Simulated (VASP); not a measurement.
All values below come from PBE GGA, VASP's PBE PAW potentials (set 64) (plane waves; VASP 6.6.1).

VASP ran on this input.

File POSCAR:
```
MnZn31S32
1
   10.8925962364     0.0000000000     0.0000000000
    0.0000000000    10.8925962364    -0.0000000000
   -0.0000000000    -0.0000000000    10.8925962364
Zn S Mn
31 32 1
Direct
  0.5000000000   0.0000000000   0.0000000000
  0.7500000000   0.2500000000   0.0000000000
  0.7500000000   0.0000000000   0.2500000000
  0.0000000000   0.0000000000   0.0000000000
  0.2500000000   0.2500000000   0.0000000000
  0.5000000000   0.5000000000   0.0000000000
  0.7500000000   0.7500000000   0.0000000000
  0.2500000000   0.0000000000   0.2500000000
  0.5000000000   0.2500000000   0.2500000000
  0.7500000000   0.5000000000   0.2500000000
  0.5000000000   0.0000000000   0.5000000000
  0.7500000000   0.2500000000   0.5000000000
  0.7500000000   0.0000000000   0.7500000000
  0.0000000000   0.5000000000   0.0000000000
  0.2500000000   0.7500000000   0.0000000000
  0.0000000000   0.2500000000   0.2500000000
  0.2500000000   0.5000000000   0.2500000000
  0.5000000000   0.7500000000   0.2500000000
  0.0000000000   0.0000000000   0.5000000000
  0.2500000000   0.2500000000   0.5000000000
  0.7500000000   0.7500000000   0.5000000000
  0.2500000000   0.0000000000   0.7500000000
  0.5000000000   0.2500000000   0.7500000000
  0.7500000000   0.5000000000   0.7500000000
  0.0000000000   0.7500000000   0.2500000000
  0.0000000000   0.5000000000   0.5000000000
  0.2500000000   0.7500000000   0.5000000000
  0.0000000000   0.2500000000   0.7500000000
  0.2500000000   0.5000000000   0.7500000000
  0.5000000000   0.7500000000   0.7500000000
  0.0000000000   0.7500000000   0.7500000000
  0.6250000000   0.1250000000   0.1250000000
  0.8750000000   0.3750000000   0.1250000000
  0.8750000000   0.1250000000   0.3750000000
  0.1250000000   0.1250000000   0.1250000000
  0.3750000000   0.3750000000   0.1250000000
  0.6250000000   0.6250000000   0.1250000000
  0.8750000000   0.8750000000   0.1250000000
  0.3750000000   0.1250000000   0.3750000000
  0.6254310000   0.3793190000   0.3786720000
  0.8750000000   0.6250000000   0.3750000000
  0.6250000000   0.1250000000   0.6250000000
  0.8750000000   0.3750000000   0.6250000000
  0.8750000000   0.1250000000   0.8750000000
  0.1250000000   0.6250000000   0.1250000000
  0.3750000000   0.8750000000   0.1250000000
  0.1250000000   0.3750000000   0.3750000000
  0.3759780000   0.6267640000   0.3753730000
  0.6250000000   0.8750000000   0.3750000000
  0.1250000000   0.1250000000   0.6250000000
  0.3761220000   0.3793290000   0.6265310000
  0.6228010000   0.6212150000   0.6266070000
  0.8750000000   0.8750000000   0.6250000000
  0.3750000000   0.1250000000   0.8750000000
  0.6250000000   0.3750000000   0.8750000000
  0.8750000000   0.6250000000   0.8750000000
  0.1250000000   0.8750000000   0.3750000000
  0.1250000000   0.6250000000   0.6250000000
  0.3750000000   0.8750000000   0.6250000000
  0.1250000000   0.3750000000   0.8750000000
  0.3750000000   0.6250000000   0.8750000000
  0.6250000000   0.8750000000   0.8750000000
  0.1250000000   0.8750000000   0.8750000000
  0.4995090000   0.4974530000   0.5035640000
```

**INCAR**
```
! general
SYSTEM =MnZn31S32
PREC   =Normal
ENCUT  =400
LREAL  =Auto   ! projection in real space or not
LASPH  =T   ! aspherical one-centre terms
ISYM   =0
NELECT =578.0

! electronic loop
EDIFF  =1E-5   ! SCF stop (eV)
NELM   =100   ! most electronic steps
NELMIN =4
ALGO   =Fast   ! Davidson, then RMM-DIIS
LMAXMIX=4   ! l cut-off of mixed one-centre charges

! smearing
ISMEAR =0   ! Gaussian
SIGMA  =0.05

! functional
GGA    =PE   ! PBE

! spin
ISPIN  =2   ! spin-polarised
MAGMOM =0.0 0.0 0.0 0.0 0.0 0.0 0.0 0.0 0.0 0.0 0.0 0.0 0.0 0.0 0.0 0.0 0.0 0.0 0.0 0.0 0.0 0.0 0.0 0.0 0.0 0.0 0.0 0.0 0.0 0.0 0.0 0.0 0.0 0.0 0.0 0.0 0.0 0.0 0.0 0.0 0.0 0.0 0.0 0.0 0.0 0.0 0.0 0.0 0.0 0.0 0.0 0.0 0.0 0.0 0.0 0.0 0.0 0.0 0.0 0.0 0.0 0.0 0.0 3.0

! ions
IBRION =2   ! conjugate gradients
NSW    =60   ! most ionic steps
ISIF   =2   ! forces and stress, cell fixed
EDIFFG =-0.03

! output
LWAVE  =F
LCHARG =F
LORBIT =10
```

**KPOINTS**
```
kpoints
0
gamma
 1 1 1
0 0 0
```

POTCAR, in this order: Zn S Mn_pv (PBE.64 set). Program: vasp_gam.

The cell is charged, with a uniform compensating background. The supercell is sampled at Γ alone, which is coarse: total energies, pressure and levels can be off, energies of defects by several tenths of an eV. Only the Mn atom was given a starting moment, and other spin states were not tried in this run.

Task: Predict the energy per atom (σ→0), cell moment.

Result: 
The energy per atom (σ→0) is -3.455 eV/atom and the cell moment is 5.44 μB. The moment is not a whole number because the smearing (0.05 eV) spreads the added electron over two close levels of opposite spin, so its fractional part is an artefact of the smearing and not a property of the defect.

OSZICAR:
```
...
   8 F= -.22114737E+03 E0= -.22113544E+03  d E =-.128933E-02  mag=     5.4371
       N       E                     dE             d eps       ncg     rms          rms(c)
DAV:   1    -0.221145843570E+03    0.15320E-02   -0.40207E-01  1616   0.145E+00    0.265E-01
RMM:   2    -0.221147535815E+03   -0.16922E-02   -0.15759E-02  1467   0.189E-01    0.977E-02
RMM:   3    -0.221147818057E+03   -0.28224E-03   -0.25272E-03  1442   0.705E-02    0.666E-02
RMM:   4    -0.221147835765E+03   -0.17709E-04   -0.27974E-04  1417   0.290E-02    0.595E-02
RMM:   5    -0.221147830386E+03    0.53798E-05   -0.38407E-05   979   0.139E-02
   9 F= -.22114783E+03 E0= -.22113590E+03  d E =-.174922E-02  mag=     5.4375
```

The cell is a supercell with a defect, built from ZnS (zinc blende): Mn_Zn, charge -1.
